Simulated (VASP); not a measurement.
A cell of AlN (zinc blende) near equilibrium:

```
CELL_PARAMETERS angstrom
      0.00000     2.20055     2.20055
      2.20055     0.00000     2.20055
      2.20055     2.20055     0.00000
ATOMIC_POSITIONS crystal
  Al 0.00000 0.00000 0.00000
  N  0.25000 0.25000 0.25000
```

Level of theory: PBE GGA, VASP's PBE PAW potentials (set 64) (plane waves; VASP 6.6.1).

```json
[
 {"run": "as it is", "ΔE (meV/atom)": "0.0", "σxx": "-0.12", "σyy": "-0.12", "σzz": "-0.12", "largest shear component, with its sign (GPa)": "0.00", "gap (eV)": "3.31"},
 {"run": "after one change", "ΔE (meV/atom)": "6.8", "σxx": "6.78", "σyy": "6.78", "σzz": "4.71", "largest shear component, with its sign (GPa)": "0.00", "gap (eV)": "3.28"}
]
```
Stress is in GPa, positive when the cell is compressed; gaps are those on the k-mesh, and 0.00 means metallic.

**Question.** Name the change that produced these shifts.
A) biaxial strain of -1.5 % in the xy plane
B) uniaxial strain of +1.5 % along x
C) shear strain γ_xz = -4.0 %
D) shear strain γ_yz = -4.0 % with the ions relaxed

**Answer.** A, biaxial strain of -1.5 % in the xy plane

The compound is AlN in the zinc blende structure, a metastable form; wurtzite is the usual one.
